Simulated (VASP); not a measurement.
A convergence study with VASP on MnSb (NiAs type): one setting is varied, all else stays as given below, so the limit is that of these other settings. Each run relaxes cell and ions from the cell shown. The basis is that of the starting cell, so low cut-offs carry a Pulay error.

```yaml
crystal:
  lattice:
    - [2.06500, -3.57668, 0.00000]
    - [2.06500, 3.57668, 0.00000]
    - [0.00000, 0.00000, 5.79000]
  atoms:
    - { symbol: Mn, position: [0.00000, 0.00000, 0.50000], spin: 3.6 }
    - { symbol: Mn, position: [0.00000, 0.00000, 0.00000], spin: 3.6 }
    - { symbol: Sb, position: [0.33333, 0.66667, 0.25000] }
    - { symbol: Sb, position: [0.66667, 0.33333, 0.75000] }
```

Level of theory: PBE GGA, VASP's PBE PAW potentials (set 64) (plane waves; VASP 6.6.1). The tightest run used: 700 eV cut-off, 8×8×5 Γ-centred mesh, first-order Methfessel-Paxton smearing of 0.10 eV, potentials Mn_pv Sb.

The moments were started parallel, and other spin orders were not tried in this run.

| setting | relaxed volume (Å³/atom) | E (eV/atom) | moment (μB) | plane waves |
|---|---|---|---|---|
| ENCUT = 200 | 15.982 | -6.9598 | 0.000 | 565 |
| ENCUT = 250 | 19.159 | -6.6225 | 5.872 | 795 |
| ENCUT = 300 | 20.288 | -6.5957 | 6.390 | 1018 |
| ENCUT = 350 | 20.213 | -6.5959 | 6.378 | 1296 |
| ENCUT = 400 | 20.192 | -6.5951 | 6.372 | 1585 |

These are the cheaper rows. Estimate the results at ENCUT = 700, and how far the last row shown lies from them.

| quantity | tightest run | last row shown is off by |
|---|---|---|
| relaxed volume (Å³/atom) | 20.296 | -0.104 |
| E (eV/atom) | -6.5929 | -0.0023 |
| moment (μB) | 6.390 | -0.018 |

The compound is MnSb in the NiAs type structure.
